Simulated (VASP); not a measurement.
NbSiO4:

```xyz
12
Lattice="6.0154 0.0469 0.0724 0.0717 2.9214 4.0573 0.0272 -2.9064 4.0469" Properties=species:S:1:pos:R:3 pbc="T T T"
Nb    4.6312    2.8600    4.0541
Nb    1.4955    2.7388    3.8712
Si    3.0941   -0.0777    5.0699
Si    5.9927    0.0736    2.6469
O     1.7872   -0.1135    6.1130
O     4.5678    0.0963    6.1155
O     3.0526   -1.2719    4.3394
O     3.0273    1.3166    4.2692
O     1.3652   -0.0576    1.7841
O     4.6848   -0.0943    1.7977
O     6.0216   -1.2860    3.9072
O     0.1126    1.3572    3.7029
```

The cell was built by a generator and needn't be a form met in nature.

- Program: VASP 6.6.1
- Task: relaxation of cell and atoms
- Functional: PBE
- Potentials or basis: VASP PAW PBE potentials, release 64 (Nb_sv, Si, O)
- Cutoff: 520 eV
- k mesh: 3 × 4 × 4
- Occupations: gaussian, width 0.05 eV
- Spin: no spin polarisation

At the start: pressure 8.1 GPa; volume 11.84 Å³/atom.

Question: Where does the relaxation end?

Answer: Over 29 steps the energy falls by 289.9 meV/atom and the volume is 11.88 Å³/atom (+0.3 %); space group Amm2 (No. 38, to 0.05 Å).

Step by step:
| step | energy change (eV) | largest force (eV/Å) | pressure (GPa) | volume (Å³) |
| --- | --- | --- | --- | --- |
| 1 | 0.0000 | 14.1405 | 8.09 | 142.02 |
| 2 | 1.7341 | 13.2453 | 2.49 | 154.26 |
| 3 | -2.1910 | 4.0345 | -5.78 | 146.39 |
| 4 | -2.2667 | 4.0987 | -5.57 | 145.99 |
| 5 | -2.3493 | 3.7234 | -3.68 | 144.47 |
| 6 | -2.3657 | 3.9630 | -4.57 | 145.01 |
| 7 | -2.5867 | 6.3221 | 2.41 | 140.30 |
| 8 | -3.1292 | 2.9496 | -2.33 | 142.39 |
| 9 | -3.2686 | 2.3275 | 3.33 | 139.04 |
| 10 | -3.3555 | 0.8666 | 0.83 | 140.29 |
| 11 | -3.4152 | 0.4944 | 0.80 | 140.77 |
| 12 | -3.4174 | 0.6654 | 0.84 | 140.88 |
| 13 | -3.4508 | 0.4391 | -0.25 | 141.98 |
| 14 | -3.4508 | 0.4386 | -0.26 | 141.98 |
| 15 | -3.4649 | 0.1687 | -0.04 | 142.15 |
| 16 | -3.4652 | 0.2059 | 0.01 | 142.18 |
| 17 | -3.4693 | 0.1896 | 0.03 | 142.23 |
| 18 | -3.4695 | 0.2274 | 0.04 | 142.24 |
| 19 | -3.4732 | 0.1207 | 0.03 | 142.31 |
| 20 | -3.4743 | 0.1138 | 0.02 | 142.37 |
| 21 | -3.4763 | 0.0816 | 0.09 | 142.44 |
| 22 | -3.4764 | 0.1022 | 0.11 | 142.45 |
| 23 | -3.4777 | 0.0534 | -0.07 | 142.62 |
| 24 | -3.4777 | 0.0602 | -0.08 | 142.63 |
| 25 | -3.4783 | 0.0363 | -0.04 | 142.61 |
| 26 | -3.4783 | 0.0488 | -0.03 | 142.61 |
| 27 | -3.4786 | 0.0359 | 0.01 | 142.56 |
| 28 | -3.4786 | 0.0433 | -0.01 | 142.55 |
| 29 | -3.4788 | 0.0225 | 0.08 | 142.50 |

Final structure:
```xyz
12
Lattice="6.0224 0.0034 0.0021 0.0001 2.8685 4.1243 -0.0010 -2.8695 4.1232" Properties=species:S:1:pos:R:3 pbc="T T T"
Nb    4.6226   -0.0536    8.1177
Nb    1.4142   -0.0562    8.1176
Si    3.0229   -0.0529    5.1937
Si    0.0078   -0.0576    2.7648
O     1.7268   -0.0522    6.2011
O     4.3212   -0.0526    6.1983
O     3.0186   -1.4510    4.2779
O     3.0222    1.3418    4.2734
O     1.3208   -0.0588    1.8187
O     4.7186   -0.0569    1.8193
O     0.0059   -1.3854    3.7526
O     0.0097    1.2751    3.7455
```

Run time: the PBE cell relaxation behind this (12 atoms in its input) took 36 min of wall time on 2 MPI ranks of Intel Xeon Platinum 8375C (Ice Lake). Command: `mpirun -np 2 vasp_std > vasp.out`. The host was shared with other jobs, which can slow a run.
